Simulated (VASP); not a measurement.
Level of theory: optB88-vdW, VASP's PBE PAW potentials (set 64) (plane waves; VASP).

VASP ran on this input.

**INCAR**
```
SYSTEM = NbC
PREC = Accurate
ENCUT = 520
EDIFF = 1E-7
NELM = 100
ALGO = Normal
LREAL = .FALSE.
LASPH = .TRUE.
ISMEAR = 0
SIGMA = 0.05
GGA = BO
PARAM1 = 0.1833333333
PARAM2 = 0.22
LUSE_VDW = .TRUE.
AGGAC = 0.0
LMAXMIX = 4
LWAVE = .FALSE.
LCHARG = .FALSE.
LORBIT = 11
ICHARG = 11
```

File POSCAR:
```
NbC
1
    0.0000000000     2.2451862766     2.2451862766
    2.2451862766    -0.0000000000     2.2451862766
    2.2451862766     2.2451862766     0.0000000000
Nb C
1 1
Direct
  0.0000000000   0.0000000000   0.0000000000
  0.5000000000   0.5000000000   0.5000000000
```

### KPOINTS
```
k-points along high-symmetry lines
15
Line-mode
Reciprocal
  0.000000   0.000000   0.000000 ! GAMMA
  0.500000   0.000000   0.500000 ! X

  0.500000   0.000000   0.500000 ! X
  0.625000   0.250000   0.625000 ! U

  0.375000   0.375000   0.750000 ! K
  0.000000   0.000000   0.000000 ! GAMMA

  0.000000   0.000000   0.000000 ! GAMMA
  0.500000   0.500000   0.500000 ! L

  0.500000   0.500000   0.500000 ! L
  0.500000   0.250000   0.750000 ! W

  0.500000   0.250000   0.750000 ! W
  0.500000   0.000000   0.500000 ! X
```

POTCAR, in this order: Nb_sv C (PBE.64 set). Program: vasp_std. Read from the step before: CHGCAR.

The resulting files:

### OSZICAR
```
       N       E                     dE             d eps       ncg     rms          rms(c)
DAV:   1     0.151595628807E+03    0.15160E+03   -0.93641E+03  2160   0.142E+03
DAV:   2    -0.541318529502E+01   -0.15701E+03   -0.15125E+03  2464   0.485E+02
DAV:   3    -0.131508773690E+02   -0.77377E+01   -0.72320E+01  3140   0.882E+01
DAV:   4    -0.136948120075E+02   -0.54393E+00   -0.53065E+00  3428   0.210E+01
DAV:   5    -0.137120807532E+02   -0.17269E-01   -0.17157E-01  3100   0.340E+00
DAV:   6    -0.137136064529E+02   -0.15257E-02   -0.14475E-02  3412   0.620E-01
DAV:   7    -0.137136758780E+02   -0.69425E-04   -0.67904E-04  3036   0.727E-02
DAV:   8    -0.137136899963E+02   -0.14118E-04   -0.13922E-04  2832   0.126E-02
DAV:   9    -0.137136909391E+02   -0.94279E-06   -0.94043E-06  2120   0.315E-03
DAV:  10    -0.137136910430E+02   -0.10393E-06   -0.10479E-06  2032   0.121E-03
DAV:  11    -0.137136910591E+02   -0.16073E-07   -0.15675E-07  1728   0.662E-04
   1 F= -.13713691E+02 E0= -.13712984E+02  d E =-.141330E-02
```

OUTCAR:
```
 val. band max:       11.7111026738   @ k =   0.5000   0.1071   0.6071

 cond. band min:      11.7259717189   @ k =   0.0357   0.0357   0.0357



 k-point     1 :       0.0000    0.0000    0.0000
  band No.  band energies     occupation
      1     -43.5626      2.00000
      2     -19.2812      2.00000
      3     -19.2812      2.00000
      4     -19.2812      2.00000
      5      -0.9975      2.00000
      6      11.0133      2.00000
      7      11.0133      2.00000
      8      11.0133      2.00000
      9      12.0552      0.00000
     10      12.0552      0.00000
     11      12.0553      0.00000
     12      12.6393      0.00000

 k-point     2 :       0.0357    0.0000    0.0357
  band No.  band energies     occupation
      1     -43.5609      2.00000
      2     -19.2910      2.00000
      3     -19.2846      2.00000
      4     -19.2846      2.00000
      5      -0.9556      2.00000
      6      10.9016      2.00000
      7      10.9016      2.00000
      8      10.9636      2.00000
      9      11.2808      2.00000
     10      12.2237      0.00000
     11      12.2237      0.00000
     12      12.6561      0.00000

 k-point     3 :       0.0714    0.0000    0.0714
  band No.  band energies     occupation
      1     -43.5561      2.00000
      2     -19.3196      2.00000
      3     -19.2946      2.00000
      4     -19.2946      2.00000
      5      -0.8330      2.00000
      6      10.3125      2.00000
      7      10.6866      2.00000
      8      10.6866      2.00000
      9      10.8208      2.00000
     10      12.6060      0.00000
     11      12.6060      0.00000
     12      12.7061      0.00000

 k-point     4 :       0.1071    0.0000    0.1071
  band No.  band energies     occupation
      1     -43.5483      2.00000
      2     -19.3652      2.00000
      3     -19.3108      2.00000
      4     -19.3108      2.00000
      5      -0.6398      2.00000
      6       9.4008      2.00000
      7      10.4826      2.00000
...
```

The density is held fixed in this step, so its total energy and stress have no physical meaning.

The compound is NbC in the rock salt structure. It was relaxed first. The electron count is odd and the run is not spin-polarised, which forces a metal.
